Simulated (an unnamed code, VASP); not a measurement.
# Cross-check of Li16Cl15O between VASP and the unnamed code

Wanted: the spread between two codes on one cell, functional and k mesh. The cell is taken from a series of runs on this material, whose earlier steps may have relaxed or scaled it; both programs get it as it stands.

Calculated with the unnamed code; plane waves, with VASP 6.6.1 beside it; G0W0 gap at PBE.

### 1. Starting point

The cell holds 32 atoms: 16 Li, 1 O and 15 Cl. Cell: a = 8.885 Å, b = 8.885 Å, c = 8.885 Å, α = 109.5°, β = 109.5°, γ = 109.5°. It derives from LiCl. Nearest the centre at fractional (0.500, 0.500, 0.500): O17 at 0.00 Å, Li4 at 1.98 Å, Li13 at 1.98 Å, Li6 at 1.98 Å, Li16 at 1.98 Å, Li5 at 1.98 Å, Li2 at 1.98 Å, Cl24 at 3.59 Å. The cell carries charge −1.

### 2. VASP: G0W0 gap, PBE

Quasiparticle shifts depend on high empty states and on the cores, so they are the hardest test of two PAW sets.

Lines of VASP's logs that name or quote its potential files are left out.

File INCAR:

```
SYSTEM = Li16Cl15O
PREC = Accurate
ENCUT = 460
ISMEAR = 0
SIGMA = 0.01
LREAL = Auto
GGA = PE
NELECT = 160
NBANDS = 797
ALGO = EVGW0
NELMGW = 1
ENCUTGW = 100
NOMEGA = 64
PRECFOCK = Fast
NBANDSGW = 88
LWAVE = .FALSE.
LCHARG = .FALSE.
```

File POSCAR:

```
Li16Cl15O
1.0
   -5.1295400000      5.1295400000      5.1295400000
    5.1295400000     -5.1295400000      5.1295400000
    5.1295400000      5.1295400000     -5.1295400000
Li O Cl
16 1 15
Direct
    0.0000000000      0.0000000000      0.0000000000
    0.3067245467      0.3067245467      0.5000000000
    0.5000000000      0.5000000000      0.0000000000
    0.6932754533      0.6932754533      0.5000000000
    0.3067245467      0.5000000000      0.3067245467
    0.5000000000      0.6932754533      0.6932754533
    0.7500000000      0.0000000000      0.2500000000
    0.0000000000      0.2500000000      0.7500000000
    0.5000000000      0.0000000000      0.5000000000
    0.7500000000      0.2500000000      0.0000000000
    0.0000000000      0.5000000000      0.5000000000
    0.2500000000      0.7500000000      0.0000000000
    0.6932754533      0.5000000000      0.6932754533
    0.0000000000      0.7500000000      0.2500000000
    0.2500000000      0.0000000000      0.7500000000
    0.5000000000      0.3067245467      0.3067245467
    0.5000000000      0.5000000000      0.5000000000
    0.7475096394      0.7475096394      0.9950192789
    0.0000000000      0.0000000000      0.5000000000
    0.2524903606      0.2524903606      0.0049807211
    0.7475096394      0.9950192789      0.7475096394
    0.0049807211      0.2524903606      0.2524903606
    0.2524903606      0.5000000000      0.7475096394
    0.5000000000      0.7475096394      0.2524903606
    0.0000000000      0.5000000000      0.0000000000
    0.2524903606      0.7475096394      0.5000000000
    0.5000000000      0.0000000000      0.0000000000
    0.7475096394      0.2524903606      0.5000000000
    0.2524903606      0.0049807211      0.2524903606
    0.5000000000      0.2524903606      0.7475096394
    0.7475096394      0.5000000000      0.2524903606
    0.9950192789      0.7475096394      0.7475096394
```

File KPOINTS:

```
Automatic mesh
0
Gamma
2 2 2
0 0 0
```

The projector-augmented-wave data sets are Li_sv_GW, O_GW and Cl_GW (PBE family, release 64).

On the command line:

```bash
> export OMP_NUM_THREADS=3
> mpirun -np 1 vasp_std
```

Numbers of over 12 decimals in the logs are rounded to 6 here.

The program printed:

```text
[banner, memory and clock lines left out]
running    1 mpi-ranks, on    1 nodes
[...]
Offloading initialized ...    1 GPUs detected
[...]
|                                                                             |
|           W    W    AA    RRRRR   N    N  II  N    N   GGGG   !!!           |
|           W    W   A  A   R    R  NN   N  II  NN   N  G    G  !!!           |
|           W    W  A    A  R    R  N N  N  II  N N  N  G       !!!           |
|           W WW W  AAAAAA  RRRRR   N  N N  II  N  N N  G  GGG   !            |
|           WW  WW  A    A  R   R   N   NN  II  N   NN  G    G                |
|           W    W  A    A  R    R  N    N  II  N    N   GGGG   !!!           |
|                                                                             |
|     The default for ENCUTGWSOFT is different in this version of VASP.       |
|     please manually set ENCUTGWSOFT =100 in the INCAR file.                 |
|                                                                             |

[...]
133.647    0.000  152.245    0.000  177.199    0.000  212.386    0.000
 responsefunction array rank=    1264
 LDA part: xc-table for (Slater+PW92), standard interpolation

 allocating  64 responsefunctions rank=  1264
 shmem allocating  64 responsefunctions rank=  1264
 response function shared by NCSHMEM nodes    1
 Doing            64  frequencies on each core in blocks of            64
NQ=   1    0.0000    0.0000    0.0000,
|.........|.........|.........|.........|.........|.........|.........|.........
 performed       1338000 updates of chi_q(r,r)
 total number of BLAS operations      15549.17 Gflops
NQ=   2    0.5000    0.0000    0.0000,
|.........|.........|.........|.........|.........|.........|.........|.........
 performed       3097000 updates of chi_q(r,r)
 total number of BLAS operations      36912.75 Gflops
NQ=   3    0.5000    0.5000    0.5000,
|.........|.........|.........|.........|.........|.........|.........|.........
 performed       4435000 updates of chi_q(r,r)
 total number of BLAS operations      54021.85 Gflops
 resolving degeneracies of screened two electron integrals

 calculate QP shifts <psi_nk| G(iteration)W_0 |psi_nk>: iteration 1
 entering main loop
[key lines of the parts left out:]
E-fermi :   3.1537
```

Hardware: 1 × NVIDIA H100 80GB HBM3 (shared with other runs) with 1 MPI rank × 3 threads of AMD EPYC 7R13 (Zen 3), shared host.

From OUTCAR (step 2):

```text
 QP shifts <psi_nk| G(iteration)W_0 |psi_nk>: iteration 1
 for sc-GW calculations column KS-energies equals QP-energies in previous step
 and V_xc(KS)=  KS-energies - (<T + V_ion + V_H > + <T+V_H+V_ion>^1  + <V_x>^1)
 k-point   1 :       0.0000    0.0000    0.0000
  band No.  KS-energies  QP-energies   sigma(KS)   V_xc(KS)     V^pw_x(r,r')   Z            occupation Imag(sigma)
    ...
     77       0.0891      -1.3450     -16.5008     -14.6894     -19.0389       0.7917       2.0000       0.1302
     78       0.2548      -1.0194     -18.6112     -16.9542     -22.2711       0.7690       2.0000       0.1717
     79       0.2548      -1.0194     -18.6112     -16.9542     -22.2711       0.7690       2.0000       0.1717
     80       0.2548      -1.0194     -18.6112     -16.9542     -22.2711       0.7690       2.0000       0.1717
     81       6.0356       6.9473      -8.0903      -9.1810      -4.8047       0.8359       0.0000      -0.1108
     82       7.5084       8.5806      -7.5363      -8.8154      -4.2904       0.8382       0.0000      -0.1128
     83       7.5084       8.5806      -7.5363      -8.8154      -4.2904       0.8382       0.0000      -0.1128
     84       7.5131       8.6458      -7.9340      -9.2880      -4.6659       0.8366       0.0000      -0.1132
    ...

[... 3 further parts left out ...]
[key lines of the parts left out:]
E-fermi :   3.1537
```

The cell is charged against a uniform background.

### 3. The unnamed code: G0W0 gap, PBE

The unnamed code runs on its PAW soft_1 files.

The same cell, functional and mesh now go to the unnamed code, which takes its cutoff from its data sets.

File input.yaml:

```yaml
crystal:
  lattice:
    - [-5.12954, 5.12954, 5.12954]
    - [5.12954, -5.12954, 5.12954]
    - [5.12954, 5.12954, -5.12954]
  atoms:
    - { symbol: Li, position: [0.0, 0.0, 0.0] }
    - { symbol: Li, position: [0.3067245467, 0.3067245467, 0.5] }
    - { symbol: Li, position: [0.5, 0.5, 0.0] }
    - { symbol: Li, position: [0.6932754533, 0.6932754533, 0.5] }
    - { symbol: Li, position: [0.3067245467, 0.5, 0.3067245467] }
    - { symbol: Li, position: [0.5, 0.6932754533, 0.6932754533] }
    - { symbol: Li, position: [0.75, 0.0, 0.25] }
    - { symbol: Li, position: [0.0, 0.25, 0.75] }
    - { symbol: Li, position: [0.5, 0.0, 0.5] }
    - { symbol: Li, position: [0.75, 0.25, 0.0] }
    - { symbol: Li, position: [0.0, 0.5, 0.5] }
    - { symbol: Li, position: [0.25, 0.75, 0.0] }
    - { symbol: Li, position: [0.6932754533, 0.5, 0.6932754533] }
    - { symbol: Li, position: [0.0, 0.75, 0.25] }
    - { symbol: Li, position: [0.25, 0.0, 0.75] }
    - { symbol: Li, position: [0.5, 0.3067245467, 0.3067245467] }
    - { symbol: O, position: [0.5, 0.5, 0.5] }
    - { symbol: Cl, position: [0.7475096394, 0.7475096394, -0.0049807211] }
    - { symbol: Cl, position: [0.0, 0.0, 0.5] }
    - { symbol: Cl, position: [0.2524903606, 0.2524903606, 0.0049807211] }
    - { symbol: Cl, position: [0.7475096394, -0.0049807211, 0.7475096394] }
    - { symbol: Cl, position: [0.0049807211, 0.2524903606, 0.2524903606] }
    - { symbol: Cl, position: [0.2524903606, 0.5, 0.7475096394] }
    - { symbol: Cl, position: [0.5, 0.7475096394, 0.2524903606] }
    - { symbol: Cl, position: [0.0, 0.5, 0.0] }
    - { symbol: Cl, position: [0.2524903606, 0.7475096394, 0.5] }
    - { symbol: Cl, position: [0.5, 0.0, 0.0] }
    - { symbol: Cl, position: [0.7475096394, 0.2524903606, 0.5] }
    - { symbol: Cl, position: [0.2524903606, 0.0049807211, 0.2524903606] }
    - { symbol: Cl, position: [0.5, 0.2524903606, 0.7475096394] }
    - { symbol: Cl, position: [0.7475096394, 0.5, 0.2524903606] }
    - { symbol: Cl, position: [-0.0049807211, 0.7475096394, 0.7475096394] }
total_charge: -1
kpoints:
  mp_grid: { grid: [2, 2, 2] }
hamiltonian:
  xc: pbe
  pseudopotentials: { kind: paw, paw: { folder: soft_1 } }
scf:
  occupations: { method: fixed }
gw:
  n_empty_bands: 717
  ecut_chi: 100.0
  qp_bands: [v5, c5]
  screening: { model: contour_deformation }
```

On the command line:

```bash
> dft run input.yaml --threads 8 --pin off --max-ram 17510MiB --backend cpu --events-out ev --progress --plain --runs-dir out
```

The program printed:

```text
Engine: dft, aarch64-unknown-linux-gnu
Pseudopotentials: kind: paw
Pseudopotential: Li, paw, valence charge 3, recommended cutoff 420 eV (normal), soft_1/Li.paw
Pseudopotential: O, paw, valence charge 6, recommended cutoff 420 eV (normal), soft_1/O.paw
Pseudopotential: Cl, paw, valence charge 7, recommended cutoff 420 eV (normal), soft_1/Cl.paw
Functional definition: PBE
  parameter kappa = 0.804
  parameter beta = 0.066725
  exchange = pbe_x(kappa = kappa, mu = beta*pi^2/3)
  correlation = pbe_c(beta = beta)
Crystal: 32 atoms, lattice volume = 539.878 Å³
Basis set: ecut = 420 eV, 10473 PW (Γ)
Bands: 112, of which v1, the nominal top of the filled ones, is band 80 counted from 1 (79 counted from 0)
Symmetry: 48 space group operations
Space group: Im-3m (ITA 229), of the structure as read, at distance tolerance 8.1e-5 Å
k-points: 3 of 8
Non-local potential: Li, projectors of the file, l = 0: 3, l = 1: 2, l = 2: 1
Non-local potential: O, projectors of the file, l = 0: 2, l = 1: 2, l = 2: 1
Non-local potential: Cl, projectors of the file, l = 0: 2, l = 1: 2, l = 2: 1
PAW form: soft (Blöchl's): semilocal exchange-correlation on the pseudo side does not see the compensation charge
PAW one-centre angular grid: Li, 110 points (default); XC on 96 Gauss nodes
PAW one-centre angular grid: O, 110 points (default); XC on 64 Gauss nodes
PAW one-centre angular grid: Cl, 110 points (default); XC on 64 Gauss nodes
Initial density: superposition of atomic densities (chi_scale 0.1, normalization cell, long waves kept (reshape's long-wave potential 0.10 eV rms))
Initial wavefunctions: pseudopotential atomic-orbital guess
Functional: x = pbe(κ = 0.804, μ = 0.219515), c = pbe(β = 0.066725)
SCF iter   1: F=—  HF=-20088.816973 eV  |F-HF|=—  |Δ(HF+E_count)|=         —  Δρ=3.39e-2  dr2=9.61e0  ethr=3.10e-3  ⟨swp⟩=5.7  Hψ=1208  notcnv=0  defer=81
preconditioner: auto → Resta (q_TF=auto, 2.228 Å⁻¹)  ε∞=3.1  [insulator: Δε(μ)=4.670 eV  Ē_g=12.387 eV  n_scr=86 (ndim 8)  ℏωp=17.9 eV  f_vac=0.000  ε∞_Penn≈3.1]
SCF iter   2: F=—  HF=-20086.962195 eV  |F-HF|=—  |Δ(HF+E_count)|=    1.85e0  Δρ=1.92e-2  dr2=2.01e0  ethr=3.10e-3  ⟨swp⟩=3.7  Hψ=615  notcnv=0  defer=81
SCF iter   3: F=—  HF=-20086.597731 eV  |F-HF|=—  |Δ(HF+E_count)|=   3.64e-1  Δρ=8.36e-3  dr2=6.57e-1  ethr=1.26e-3  ⟨swp⟩=2.7  Hψ=600  notcnv=0  defer=83
SCF iter   4: F=—  HF=-20086.455527 eV  |F-HF|=—  |Δ(HF+E_count)|=   1.42e-1  Δρ=3.06e-3  dr2=4.50e-2  ethr=4.11e-4  ⟨swp⟩=3.7  Hψ=599  notcnv=0  defer=87
SCF iter   5: F=—  HF=-20086.458409 eV  |F-HF|=—  |Δ(HF+E_count)|=   2.88e-3  Δρ=7.92e-4  dr2=2.52e-3  ethr=2.81e-5  ⟨swp⟩=2.3  Hψ=457  notcnv=0  defer=89
SCF iter   6: F=—  HF=-20086.460763 eV  |F-HF|=—  |Δ(HF+E_count)|=   2.35e-3  Δρ=1.31e-4  dr2=1.11e-4  ethr=1.57e-6  ⟨swp⟩=2.0  Hψ=456  notcnv=0  defer=89
SCF iter   7: F=—  HF=-20086.460788 eV  |F-HF|=—  |Δ(HF+E_count)|=   2.41e-5  Δρ=2.37e-5  dr2=3.25e-6  ethr=6.91e-8  ⟨swp⟩=2.0  Hψ=448  notcnv=0  defer=87
SCF iter   8: F=—  HF=-20086.460791 eV  |F-HF|=—  |Δ(HF+E_count)|=   3.15e-6  Δρ=7.59e-6  dr2=3.70e-7  ethr=2.03e-9  ⟨swp⟩=2.0  Hψ=528  notcnv=0  defer=86
SCF iter   9: F=-20086.460791 eV  HF=-20086.460791 eV  |F-HF|=1.83e-9  |Δ(HF+E_count)|=   3.54e-8  Δρ=1.39e-6  dr2=1.19e-8  ethr=6.25e-11  ⟨swp⟩=27.7  Hψ=3003  notcnv=0
SCF 1 converged in 9 iterations: F = -20086.460791 eV  dr2 = 1.19e-8
  greatest PAW one-centre occupation: 1.000 electrons in one spin orbital (limit 2), on the Li atom at site 3 (counted from 0), in its partial waves of l = 0
NSCF: frozen V_eff on 3 k-points
G₀W₀ screening: q 1/3
[... further progress lines ...]
NSCF: frozen V_eff on 1 k-points
SCF converged after 9 iterations
Free energy (F): -20086.460791 eV
Harris-Foulkes:  -20086.460791 eV  (|F-HF|=1.83e-9)
Internal energy: -20086.460791 eV  (E = F + TS)
E sigma→0 (E₀):  -20086.460791 eV
Fermi energy:    1.833723 eV
--- Per-component energies (eV) ---
  E_band       = -1682.057176
  E_kinetic    = 2742.588328
  E_local      = -5622.518445  (includes V_loc(G=0)·N_el)
  E_nonlocal   = 206.282461
  E_hartree    = 1705.955678
  E_xc         = -1848.242576
  E_vxc        = -2051.511291  (∫ρ·V_xc dr)
  E_paw        = -10436.491816  (= ΣΔE_a)
  E_vpaw       = -368.817866  (= ΣTr[D̂ρ^β])
  E_aug_tail   = 0.006475  (compensation charges beyond the density's cutoff)
  E_ewald      = -6834.040896
  E_smearing   = -0.000000  (= −TS)
  E_closure    = 0.000000  (closes the sum)
  E_deformation_potential = -11.136110  (in the stress; not in F)
  Σ components = -20086.460791   (vs F -20086.460791, Δ=0.00e0)
--- Band table (eV) ---
  k-point 0: bands = [... 76 lower, 1.6505, 1.8165, 1.8165, 1.8165, 7.6017, 9.0715, 9.0715, 9.0768, ... 28 higher]
  k-point 1: bands = [... 76 lower, 1.6992, 1.7256, 1.7383, 1.8337, 8.6428, 8.6598, 8.8970, 8.9548, ... 28 higher]
  k-point 2: bands = [... 76 lower, 1.5241, 1.7807, 1.7807, 1.7807, 8.1659, 8.1659, 8.1659, 8.3060, ... 28 higher]
--- G₀W₀: contour deformation, 5 samples at zero and on the imaginary axis and 2 off it, 8 q-points, 717 empty bands' worth ---
  eigenvalues of the whole cell's RPA ε∞ on this k-mesh (on a slab, of 1 + 4πα/V) = 2.7522, 2.7522, 2.7522; static W/v taken at q = 0 is 0.363342
  bands read: the sum over 797 bands ends inside a degenerate multiplet in 1 slot, whose members it reads at an even weight; the widest, k=2: bands 796 to 798 (counted from 1) at 2/3 each
    ik  band        ε_KS         Σx   Σc(E_QP)       V_xc       Z   E_QP_lin       E_QP  E_QP is
     0    76      1.6505   -21.2987     2.8923   -16.9503  0.7969     0.1729     0.1945  root
     0    77      1.6505   -21.2987     2.8923   -16.9503  0.7969     0.1729     0.1945  root
     0    78      1.8165   -23.5211     4.0432   -18.2014  0.7740     0.5194     0.5402  root
     0    79      1.8165   -23.5211     4.0432   -18.2014  0.7740     0.5194     0.5402  root
     0    80      1.8165   -23.5211     4.0432   -18.2014  0.7740     0.5194     0.5402  root
     0    81      7.6017    -6.1679    -3.4941   -10.5340  0.8450     8.4791     8.4736  root
     0    82      9.0715    -4.6651    -3.4672    -9.1856  0.8465    10.1335    10.1249  root
     0    83      9.0715    -4.6651    -3.4672    -9.1856  0.8465    10.1335    10.1249  root
     0    84      9.0768    -5.0558    -3.5025    -9.6718  0.8449    10.2001    10.1904  root
     0    85      9.3158    -5.1068    -3.5688    -9.8112  0.8406    10.4620    10.4515  root
     1    76      1.4578   -20.8340     2.8748   -16.4515  0.7968    -0.0736    -0.0499  root
     1    77      1.6992   -21.2703     2.8253   -16.9891  0.7983     0.2222     0.2433  root
     1    78      1.7256   -23.6499     4.2692   -18.0966  0.7692     0.4193     0.4415  root
     1    79      1.7383   -23.6643     4.2650   -18.1190  0.7693     0.4359     0.4580  root
     1    80      1.8337   -23.5771     4.0422   -18.2609  0.7741     0.5392     0.5598  root
     1    81      8.6428    -6.4122    -3.5848   -11.0104  0.8387     9.6644     9.6562  root
     1    82      8.6598    -6.3914    -3.5618   -10.9502  0.8393     9.6646     9.6568  root
     1    83      8.8970    -5.4533    -3.5049   -10.0041  0.8420     9.9514     9.9428  root
     1    84      8.9548    -5.2143    -3.5365    -9.7935  0.8429    10.0060     9.9974  root
     1    85      9.0629    -5.1958    -3.5626    -9.7929  0.8428    10.1059    10.0974  root
     2    76      1.5241   -21.1668     2.9785   -16.7021  0.7948     0.0146     0.0380  root
     2    77      1.5241   -21.1668     2.9785   -16.7021  0.7948     0.0146     0.0380  root
     2    78      1.7807   -23.5854     4.1447   -18.1545  0.7718     0.4730     0.4947  root
     2    79      1.7807   -23.5854     4.1447   -18.1545  0.7718     0.4730     0.4947  root
     2    80      1.7807   -23.5854     4.1447   -18.1545  0.7718     0.4730     0.4947  root
     2    81      8.1659    -4.5149    -3.4297    -8.9045  0.8494     9.1324     9.1258  root
     2    82      8.1659    -4.5149    -3.4297    -8.9045  0.8494     9.1324     9.1258  root
     2    83      8.1659    -4.5149    -3.4297    -8.9045  0.8494     9.1324     9.1258  root
     2    84      8.3060    -4.6699    -3.3863    -9.0252  0.8485     9.2819     9.2751  root
     2    85      9.6182    -6.6722    -3.6734   -11.4552  0.8333    10.7385    10.7278  root
```

The job ended after 2.3 min (8 threads of Arm Neoverse V2, shared host; peak memory 5.7 GiB).

### 4. Differences

Known differences besides the PAW data sets themselves: fixed occupations in the unnamed code, narrow Gaussian smearing in VASP; the cutoff is 420 eV in the unnamed code and 460 eV in VASP (PREC = Accurate, projectors in real space); VASP leaves aspherical gradient terms in its spheres out (LASPH is not set), the unnamed code keeps them; the unnamed code integrates over frequency by contour deformation, VASP on a grid of NOMEGA points. Total energies have different zeros and are not compared.

Both answers:

```csv
quantity,unnamed code,VASP,difference
G0W0 gap on the mesh (eV),7.91,7.95,-0.04
PBE gap under it (eV),5.77,5.76,0.00
```

### 5. What came out

```
difference in G0W0 gap on the mesh (G0W0 gap, PBE) : -0.037 eV
```

The difference in G0W0 gap on the mesh is -0.037 eV (G0W0 gap, PBE), within the 0.15 eV picked in this series as the mark of a large difference. Differences of this kind measure data sets and numerical settings, not the functional's error against experiment.

[Lines on the potential files, build, host, timing and source positions are cut from VASP's logs without a mark.]

[Logs are printed without paths, hosts, clocks, repeated set-up lines and the standing remarks that a program may print on its own settings, such as how far it seeks lower states.]

[Hosts, paths, dates, database ids (printed as entryN), source tags and the programs' standing remarks are cut or masked in the printed files.]
